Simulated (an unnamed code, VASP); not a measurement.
## WSeS: VASP beside the unnamed code

Wanted: the spread between two codes on one cell, functional and k mesh. The cell is taken from a series of runs on this material, whose earlier steps may have relaxed, scaled, displaced or heated it; both programs get it as it stands.

Method: plane waves, with VASP 6.6.1 beside it; PBEsol, in the unnamed code.

## Step 1: Set-up

The cell holds 3 atoms: 1 W, 1 S and 1 Se. Cell: a = 3.175 Å, b = 3.175 Å, c = 30.400 Å, α = 90.0°, β = 90.0°, γ = 120.0°. Vacuum lies along c.

Coordinates:

```cif
data_structure
_symmetry_space_group_name_H-M 'P 1'
_symmetry_Int_Tables_number 1
_cell_length_a 3.1749
_cell_length_b 3.1749
_cell_length_c 30.4000
_cell_angle_alpha 90.000
_cell_angle_beta 90.000
_cell_angle_gamma 120.000
_cell_volume 265.38
loop_
_atom_site_label
_atom_site_type_symbol
_atom_site_fract_x
_atom_site_fract_y
_atom_site_fract_z
_atom_site_occupancy
W1 W 0.33333 0.66667 0.32975 1
S2 S 0.66667 0.33333 0.38059 1
Se3 Se 0.66667 0.33333 0.27322 1
```

## Step 2: VASP: zone-centre phonons, PBEsol, pair 1

Second derivatives magnify differences that forces hide, and they need a tight electronic threshold.

Lines of VASP's logs that name or quote its potential files are left out.

Contents of INCAR:

```
SYSTEM = WSeS
PREC = Accurate
ENCUT = 600
EDIFF = 1E-08
NELM = 120
ISMEAR = 0
SIGMA = 0.01
LREAL = .FALSE.
ALGO = Normal
GGA = PS
NBANDS = 15
LASPH = .TRUE.
LORBIT = 11
LWAVE = .FALSE.
LCHARG = .FALSE.
ISIF = 2
IBRION = 8
GGA_COMPAT = .FALSE.
EFERMI = MIDGAP
NELMDL = -8
KPAR = 2
```

Contents of POSCAR:

```
WSeS
1.0
    3.1749262563      0.0000000000      0.0000000000
   -1.5874631281      2.7495667931      0.0000000000
    0.0000000000      0.0000000000     30.4000000000
W S Se
1 1 1
Direct
    0.3333333333      0.6666666667      0.3297503199
    0.6666666666      0.3333333334      0.3805867242
    0.6666666666      0.3333333334      0.2732155874
```

Contents of KPOINTS:

```
Automatic mesh
0
Gamma
12 12 1
0 0 0
```

The projector-augmented-wave data sets are W, S and Se (PBE family, release 64).

Run with:

```console
$ mpirun -np 2 vasp_std
```

Numbers of over 12 decimals in the logs are rounded to 6 here.

The program printed:

```text
[banner, memory and clock lines left out]
running    2 mpi-ranks, on    1 nodes
 distrk:  each k-point on    1 cores,    2 groups
 distr:  one band on    1 cores,    1 groups

 POSCAR found type information on POSCAR W S Se
 POSCAR found :  3 types and       3 ions
|                                                                             |
|               ----> ADVICE to this user running VASP <----                  |
|                                                                             |
|     You enforced a specific xc type in the INCAR file but a different       |
|     [... a line on the potential file left out ...]
|     I HOPE YOU KNOW WHAT YOU ARE DOING!                                     |
|                                                                             |

 LDA part: xc-table for (Slater+PW92), standard interpolation
 POSCAR, INCAR and KPOINTS ok, starting setup
 FFT: planning ... GRIDC
 FFT: planning ... GRID_SOFT
 FFT: planning ... GRID
 WAVECAR not read
 entering main loop
       N       E                     dE             d eps       ncg     rms          rms(c)
DAV:   1     0.144922984921E+03    0.14492E+03   -0.60309E+03   570   0.943E+02
DAV:   2    -0.717859433895E+01   -0.15210E+03   -0.14180E+03   990   0.164E+02
DAV:   3    -0.250606629465E+02   -0.17882E+02   -0.17740E+02   815   0.718E+01
DAV:   4    -0.254358582094E+02   -0.37520E+00   -0.37265E+00   774   0.130E+01
DAV:   5    -0.254446877144E+02   -0.88295E-02   -0.88262E-02   768   0.189E+00
DAV:   6    -0.254450387876E+02   -0.35107E-03   -0.35106E-03   828   0.379E-01
DAV:   7    -0.254450479361E+02   -0.91485E-05   -0.91485E-05   803   0.584E-02
DAV:   8    -0.254450484321E+02   -0.49597E-06   -0.49579E-06   837   0.131E-02    0.266E+01
DAV:   9    -0.244966772402E+02    0.94837E+00   -0.23437E+00   869   0.114E+01    0.114E+01
DAV:  10    -0.243513400657E+02    0.14534E+00   -0.11295E+00   759   0.797E+00    0.546E+00
DAV:  11    -0.242721265997E+02    0.79213E-01   -0.17235E-01   689   0.372E+00    0.832E-01
DAV:  12    -0.242713787446E+02    0.74786E-03   -0.31634E-02   787   0.118E+00    0.469E-01
DAV:  13    -0.242693799117E+02    0.19988E-02   -0.79181E-03   773   0.643E-01    0.159E-01
DAV:  14    -0.242693576947E+02    0.22217E-04   -0.80613E-04   787   0.228E-01    0.569E-02
[...]
DAV:  24    -0.242699341215E+02   -0.53217E-05   -0.13174E-07   738   0.116E-03    0.318E-04
DAV:  25    -0.242699366937E+02   -0.25722E-05   -0.50196E-08   719   0.604E-04    0.161E-04
DAV:  26    -0.242699383569E+02   -0.16632E-05   -0.31583E-08   667   0.424E-04    0.123E-04
DAV:  27    -0.242699389662E+02   -0.60928E-06   -0.48030E-09   681   0.199E-04    0.902E-05
DAV:  28    -0.242699392778E+02   -0.31163E-06   -0.23347E-09   594   0.168E-04    0.420E-05
DAV:  29    -0.242699393200E+02   -0.42166E-07    0.30069E-10   642   0.889E-05    0.502E-05
DAV:  30    -0.242699393431E+02   -0.23193E-07    0.54390E-10   537   0.351E-05    0.126E-05
DAV:  31    -0.242699393502E+02   -0.70929E-08    0.61261E-10   572   0.208E-05
   1 F= -.24269939E+02 E0= -.24269939E+02  d E =0.000000E+00
 Linear response reoptimize wavefunctions to high precision
DAV:   1    -0.242699393513E+02   -0.10264E-08    0.64147E-10   600   0.102E-05
DAV:   2    -0.242699393513E+02   -0.26375E-10    0.64234E-10   621   0.434E-06
 Linear response DOF=           6
 Linear response progress:
  Degree of freedom:   1/  6
       N       E                     dE             d eps       ncg     rms          rms(c)
RMM:   1    -0.114871153895E+00   -0.11487E+00   -0.10464E-01  4089   0.179E+00
RMM:   2    -0.110041180218E+00    0.48300E-02   -0.33964E-03  3471   0.366E-01    0.174E-01
RMM:   3    -0.109459758681E+00    0.58142E-03   -0.33290E-04  3545   0.988E-02    0.103E-01
RMM:   4    -0.109252318232E+00    0.20744E-03   -0.38787E-04  3421   0.118E-01    0.142E-02
RMM:   5    -0.109291556550E+00   -0.39238E-04   -0.59647E-06  3941   0.163E-02    0.318E-03
RMM:   6    -0.109298512990E+00   -0.69564E-05   -0.22946E-07  3953   0.290E-03    0.598E-04
RMM:   7    -0.109295968843E+00    0.25441E-05    0.11985E-07  4094   0.806E-04    0.176E-04
RMM:   8    -0.109295112391E+00    0.85645E-06    0.35156E-07  4094   0.226E-04    0.635E-05
RMM:   9    -0.109294973530E+00    0.13886E-06    0.35814E-08  4124   0.675E-05    0.290E-05
RMM:  10    -0.109294986962E+00   -0.13432E-07    0.50925E-08  4008   0.447E-05    0.464E-06
RMM:  11    -0.109295003140E+00   -0.16178E-07    0.16896E-08  4279   0.110E-05    0.272E-06
RMM:  12    -0.109295014828E+00   -0.11688E-07   -0.13614E-10  3915   0.741E-06    0.576E-07
RMM:  13    -0.109295016988E+00   -0.21602E-08   -0.86740E-10  3537   0.341E-06    0.300E-07
 first order change of Fermi-energy  -0.52473E-04
 force on displaced ion       1 direction 1 : -20.959  -0.001   0.000
 Linear response progress:
  Degree of freedom:   2/  6
       N       E                     dE             d eps       ncg     rms          rms(c)
RMM:   1    -0.164711015881E+00   -0.16471E+00   -0.12448E-01  1174   0.197E+00
RMM:   2    -0.152848136631E+00    0.11863E-01   -0.58579E-03   898   0.506E-01    0.186E-01
RMM:   3    -0.152202649183E+00    0.64549E-03   -0.47130E-04   968   0.126E-01    0.112E-01
RMM:   4    -0.152096493543E+00    0.10616E-03   -0.38302E-04   933   0.110E-01    0.375E-02
[...]
Degree of freedom:   3/  6
       N       E                     dE             d eps       ncg     rms          rms(c)
RMM:   1    -0.939470320069E-01   -0.93947E-01    0.93901E-03  5363   0.207E+00
RMM:   2    -0.924378145038E-01    0.15092E-02   -0.22964E-03  3604   0.377E-01    0.132E-01
RMM:   3    -0.926338079190E-01   -0.19599E-03   -0.11039E-04  3701   0.672E-02    0.767E-02
RMM:   4    -0.929130674142E-01   -0.27926E-03   -0.75395E-05  3792   0.457E-02    0.134E-02
RMM:   5    -0.928524241442E-01    0.60643E-04   -0.29495E-06  3974   0.109E-02    0.499E-03
RMM:   6    -0.928313385211E-01    0.21086E-04   -0.30508E-07  3998   0.328E-03    0.238E-03
RMM:   7    -0.928416557154E-01   -0.10317E-04   -0.27973E-07  3900   0.143E-03    0.556E-04
RMM:   8    -0.928401436003E-01    0.15121E-05    0.52961E-07  4110   0.334E-04    0.146E-04
RMM:   9    -0.928394937250E-01    0.64988E-06   -0.12339E-08  4072   0.934E-05    0.776E-05
RMM:  10    -0.928394664513E-01    0.27274E-07   -0.10321E-08  4180   0.291E-05    0.106E-05
RMM:  11    -0.928394962124E-01   -0.29761E-07    0.11492E-08  4185   0.112E-05    0.385E-06
RMM:  12    -0.928395010090E-01   -0.47966E-08    0.25841E-08  3968   0.787E-06    0.893E-07
 first order change of Fermi-energy   0.10516E-03
 force on displaced ion       2 direction 1 : -10.789  -0.000   0.000
 Linear response progress:
  Degree of freedom:   4/  6
       N       E                     dE             d eps       ncg     rms          rms(c)
RMM:   1    -0.160678571973E+00   -0.16068E+00    0.25857E-02  1354   0.215E+00
RMM:   2    -0.157434790646E+00    0.32438E-02   -0.31944E-03   925   0.415E-01    0.362E-01
RMM:   3    -0.157332593596E+00    0.10220E-03   -0.46073E-04   966   0.130E-01    0.265E-01
RMM:   4    -0.157514083455E+00   -0.18149E-03   -0.33976E-04   958   0.845E-02    0.504E-02
RMM:   5    -0.157463808879E+00    0.50275E-04   -0.14346E-04   946   0.588E-02    0.170E-02
RMM:   6    -0.157458869483E+00    0.49394E-05   -0.45473E-06   955   0.129E-02    0.456E-03
RMM:   7    -0.157456823957E+00    0.20455E-05   -0.45056E-07  1021   0.367E-03    0.231E-03
RMM:   8    -0.157461341256E+00   -0.45173E-05   -0.24756E-08  1015   0.832E-04    0.123E-03
RMM:   9    -0.157467307118E+00   -0.59659E-05   -0.22037E-08   967   0.671E-04    0.255E-04
RMM:  10    -0.157469489700E+00   -0.21826E-05   -0.75433E-09  1012   0.346E-04    0.418E-04
RMM:  11    -0.157471804030E+00   -0.23143E-05   -0.89458E-09  1033   0.432E-04    0.167E-04
RMM:  12    -0.157473683708E+00   -0.18797E-05    0.52740E-08  1069   0.307E-04    0.676E-05
RMM:  13    -0.157474258422E+00   -0.57471E-06   -0.31180E-08  1068   0.154E-04    0.315E-05
RMM:  14    -0.157474336395E+00   -0.77973E-07   -0.19508E-08  1094   0.153E-04    0.357E-05
RMM:  15    -0.157474346281E+00   -0.98865E-08   -0.18161E-07  1089   0.553E-05    0.110E-05
RMM:  16    -0.157474429303E+00   -0.83022E-07   -0.36790E-08  1100   0.408E-05    0.132E-05
RMM:  17    -0.157474419053E+00    0.10250E-07    0.14152E-08  1084   0.255E-05    0.533E-06
RMM:  18    -0.157474429409E+00   -0.10356E-07   -0.19559E-08  1047   0.153E-05    0.269E-06
RMM:  19    -0.157474437549E+00   -0.81398E-08   -0.93523E-09   967   0.926E-06    0.157E-06
 first order change of Fermi-energy   0.23300E+00
 force on displaced ion       2 direction 3 :   0.000  -0.000 -18.317
 Linear response progress:
  Degree of freedom:   5/  6
       N       E                     dE             d eps       ncg     rms          rms(c)
RMM:   1    -0.689013148220E-01   -0.68901E-01    0.33422E-02  5314   0.147E+00
RMM:   2    -0.680080053648E-01    0.89331E-03   -0.17304E-03  3644   0.288E-01    0.929E-02
RMM:   3    -0.681044053727E-01   -0.96400E-04   -0.66819E-05  3726   0.446E-02    0.559E-02
RMM:   4    -0.682610687241E-01   -0.15666E-03   -0.29101E-05  3821   0.315E-02    0.669E-03
RMM:   5    -0.682267304366E-01    0.34338E-04   -0.84553E-07  3902   0.638E-03    0.198E-03
RMM:   6    -0.682166996513E-01    0.10031E-04    0.37094E-08  4054   0.176E-03    0.520E-04
RMM:   7    -0.682199965616E-01   -0.32969E-05    0.61148E-08  3898   0.720E-04    0.160E-04
RMM:   8    -0.682195591763E-01    0.43739E-06    0.20728E-07  4130   0.151E-04    0.279E-05
RMM:   9    -0.682193450030E-01    0.21417E-06    0.26576E-08  4118   0.403E-05    0.126E-05
RMM:  10    -0.682192517353E-01    0.93268E-07    0.20472E-08  4113   0.168E-05    0.309E-06
RMM:  11    -0.682192455611E-01    0.61743E-08   -0.62939E-09  4095   0.646E-06    0.231E-06
 first order change of Fermi-energy   0.57302E-04
 force on displaced ion       3 direction 1 :  -9.351  -0.000  -0.000
 Linear response progress:
  Degree of freedom:   6/  6
       N       E                     dE             d eps       ncg     rms          rms(c)
RMM:   1    -0.135763578989E+00   -0.13576E+00    0.71556E-02  1310   0.159E+00
RMM:   2    -0.134165075020E+00    0.15985E-02   -0.29126E-03   923   0.366E-01    0.287E-01
RMM:   3    -0.134022158263E+00    0.14292E-03   -0.35347E-04   969   0.110E-01    0.227E-01
RMM:   4    -0.134118997514E+00   -0.96839E-04   -0.34596E-04   962   0.831E-02    0.476E-02
RMM:   5    -0.134074459697E+00    0.44538E-04   -0.10873E-04   928   0.518E-02    0.121E-02
RMM:   6    -0.134071106751E+00    0.33529E-05   -0.55779E-06   986   0.144E-02    0.218E-03
RMM:   7    -0.134073425177E+00   -0.23184E-05   -0.35607E-07   983   0.290E-03    0.126E-03
RMM:   8    -0.134076473047E+00   -0.30479E-05   -0.84876E-09  1010   0.760E-04    0.796E-04
RMM:   9    -0.134083053911E+00   -0.65809E-05   -0.95888E-08   951   0.116E-03    0.363E-04
RMM:  10    -0.134088398887E+00   -0.53450E-05   -0.33433E-08  1056   0.963E-04    0.245E-04
RMM:  11    -0.134090373299E+00   -0.19744E-05   -0.12173E-08  1076   0.450E-04    0.971E-05
RMM:  12    -0.134092193311E+00   -0.18200E-05    0.43459E-08  1091   0.451E-04    0.629E-05
RMM:  13    -0.134092281258E+00   -0.87948E-07    0.16758E-07  1111   0.284E-04    0.447E-05
RMM:  14    -0.134092420428E+00   -0.13917E-06    0.35701E-07  1124   0.166E-04    0.230E-05
RMM:  15    -0.134092445312E+00   -0.24884E-07    0.23058E-07  1117   0.885E-05    0.125E-05
RMM:  16    -0.134092495572E+00   -0.50261E-07    0.55215E-08  1113   0.580E-05    0.896E-06
RMM:  17    -0.134092510753E+00   -0.15181E-07    0.54434E-08  1087   0.272E-05    0.299E-06
RMM:  18    -0.134092512692E+00   -0.19383E-08    0.34287E-08   999   0.121E-05    0.174E-06
 first order change of Fermi-energy   0.70265E+00
 force on displaced ion       3 direction 3 :   0.000  -0.000 -17.198
 Linear response finished
```

OUTCAR, selected parts (step 2):

```text
ion  position               nearest neighbor table
   1  0.333  0.667  0.330-   2 2.40   2 2.40   2 2.40   3 2.51   3 2.51   3 2.51
   2  0.667  0.333  0.381-   1 2.40   1 2.40   1 2.40
   3  0.667  0.333  0.273-   1 2.51   1 2.51   1 2.51

  LATTYP: Found a hexagonal cell.
 ALAT       =     3.1749262563
 C/A-ratio  =     9.5750255426

 Subroutine GETGRP returns: Found  6 space group operations
 (whereof  6 operations were pure point group operations)

The static configuration has the point symmetry C_3v.

 Found     19 irreducible k-points:

   k-points           NKPTS =     19   k-points in BZ     NKDIM =     19   number of bands    NBANDS=     15

   dimension x,y,z NGX =    28 NGY =   28 NGZ =  250
   dimension x,y,z NGXF=    56 NGYF=   56 NGZF=  500

   ENCUT  =  600.0 eV  44.10 Ry    6.64 a.u.   6.34  6.34 60.72*2*pi/ulx,y,z

   NELECT =      18.0000    total number of electrons

 k-points in reciprocal lattice and weights: Automatic mesh
   0.00000000  0.00000000  0.00000000       0.007
   0.08333333  0.00000000  0.00000000       0.042
   0.16666667  0.00000000  0.00000000       0.042
   0.25000000  0.00000000  0.00000000       0.042
   0.33333333  0.00000000  0.00000000       0.042
   0.41666667  0.00000000  0.00000000       0.042
   0.50000000  0.00000000  0.00000000       0.021
   0.08333333  0.08333333  0.00000000       0.042
   0.16666667  0.08333333  0.00000000       0.083
[...]
0.33333333  0.25000000  0.00000000       0.083
   0.33333333  0.33333333  0.00000000       0.014

 average (electrostatic) potential at core
       1 -48.3513       2 -94.5255       3 -61.1635

  Total        0.8518235      0.8518235     -0.0495054      0.0000000     -0.0000000      0.0000000
  in kB        5.1426708      5.1426708     -0.2988763      0.0000000     -0.0000000      0.0000000
  external PRESSURE =       3.3288218 kB  Pullay stress =       0.0000000 kB

  energy-cutoff  :      600.00
  volume of cell :      265.38
      direct lattice vectors                 reciprocal lattice vectors
     3.174926256  0.000000000  0.000000000     0.314967945  0.181846828  0.000000000
    -1.587463128  2.749566793  0.000000000     0.000000000  0.363693656  0.000000000
     0.000000000  0.000000000 30.400000000     0.000000000  0.000000000  0.032894737

 POSITION                                       TOTAL-FORCE (eV/Angst)
 -----------------------------------------------------------------------------------
     -0.00000      1.83304     10.02441        -0.000000      0.000000      0.015929
      1.58746      0.91652     11.56984         0.000000     -0.000000     -0.021566
      1.58746      0.91652      8.30575        -0.000000      0.000000      0.005637
 -----------------------------------------------------------------------------------
    total drift:                                0.000000     -0.000000      0.000050

 Eigenvectors and eigenvalues of the dynamical matrix
 ----------------------------------------------------

   1 f  =   12.766253 THz    80.212732 2PiTHz  425.836359 cm-1    52.796956 meV
             X         Y         Z           dx          dy          dz
     -0.000000  1.833045 10.024410     0.000000    0.000000   -0.411004
      1.587463  0.916522 11.569836    -0.000000   -0.000000    0.910424
      1.587463  0.916522  8.305754    -0.000000    0.000000    0.046944

   2 f  =   10.074284 THz    63.298590 2PiTHz  336.041927 cm-1    41.663870 meV
             X         Y         Z           dx          dy          dz
     -0.000000  1.833045 10.024410     0.321100    0.334038    0.000000
      1.587463  0.916522 11.569836    -0.605219   -0.629605    0.000000
      1.587463  0.916522  8.305754    -0.104230   -0.108430    0.000000

   3 f  =   10.074284 THz    63.298590 2PiTHz  336.041927 cm-1    41.663870 meV
             X         Y         Z           dx          dy          dz
     -0.000000  1.833045 10.024410    -0.334038    0.321100    0.000000
      1.587463  0.916522 11.569836     0.629605   -0.605219    0.000000
      1.587463  0.916522  8.305754     0.108430   -0.104230   -0.000000

   4 f  =    8.510639 THz    53.473920 2PiTHz  283.884350 cm-1    35.197158 meV
             X         Y         Z           dx          dy          dz
     -0.000000  1.833045 10.024410     0.000000   -0.000000    0.455678
      1.587463  0.916522 11.569836    -0.000000   -0.000000    0.249767
      1.587463  0.916522  8.305754    -0.000000    0.000000   -0.854385

   5 f  =    6.127380 THz    38.499466 2PiTHz  204.387408 cm-1    25.340798 meV
             X         Y         Z           dx          dy          dz
     -0.000000  1.833045 10.024410     0.278727    0.289954    0.000000
      1.587463  0.916522 11.569836     0.248426    0.258432    0.000000
      1.587463  0.916522  8.305754    -0.583834   -0.607349    0.000000

   6 f  =    6.127380 THz    38.499466 2PiTHz  204.387408 cm-1    25.340798 meV
             X         Y         Z           dx          dy          dz
     -0.000000  1.833045 10.024410     0.289954   -0.278727   -0.000000
      1.587463  0.916522 11.569836     0.258432   -0.248426   -0.000000
      1.587463  0.916522  8.305754    -0.607349    0.583834    0.000000

   7 f/i=    0.000503 THz     0.003161 2PiTHz    0.016780 cm-1     0.002081 meV
             X         Y         Z           dx          dy          dz
     -0.000000  1.833045 10.024410     0.000000   -0.000000   -0.789578
      1.587463  0.916522 11.569836     0.000000   -0.000000   -0.329765
      1.587463  0.916522  8.305754     0.000000   -0.000000   -0.517515

   8 f/i=    0.001038 THz     0.006524 2PiTHz    0.034635 cm-1     0.004294 meV
             X         Y         Z           dx          dy          dz
     -0.000000  1.833045 10.024410     0.750473   -0.245644    0.000000
      1.587463  0.916522 11.569836     0.313489   -0.102611    0.000000
      1.587463  0.916522  8.305754     0.491675   -0.160935    0.000000

   9 f/i=    0.001038 THz     0.006524 2PiTHz    0.034635 cm-1     0.004294 meV
             X         Y         Z           dx          dy          dz
     -0.000000  1.833045 10.024410    -0.245644   -0.750473    0.000000
      1.587463  0.916522 11.569836    -0.102611   -0.313489    0.000000
      1.587463  0.916522  8.305754    -0.160935   -0.491675    0.000000

 ELASTIC MODULI CONTR FROM IONIC RELAXATION (kBar)
 Direction    XX          YY          ZZ          XY          YZ          ZX
 --------------------------------------------------------------------------------
 XX        -107.1663    -77.0723   -240.4245     -0.0000      5.2027      0.0000
 YY         -77.0723   -107.1663   -240.4245     -0.0000     -5.2027     -0.0000
 ZZ        -240.4245   -240.4245   -628.0104     -0.0000      0.0000     -0.0000
 XY          -0.0000     -0.0000     -0.0000    -15.0470     -0.0000      4.7478
 YZ           5.2027     -5.2027      0.0000     -0.0000   -316.1412     -0.0000
 ZX           0.0000     -0.0000     -0.0000      4.7478     -0.0000   -276.1433
 --------------------------------------------------------------------------------
```

[end of part 1 of 2]

[Lines on the potential files, build, host, timing and source positions are cut from VASP's logs without a mark.]

[Logs are printed without paths, hosts, clocks, repeated set-up lines and the standing remarks that a program may print on its own settings, such as how far it seeks lower states.]

[Hosts, paths, dates, database ids (printed as entryN), source tags and the programs' standing remarks are cut or masked in the printed files.]

[VASP runs that did not converge can be left out without a line of their own.]
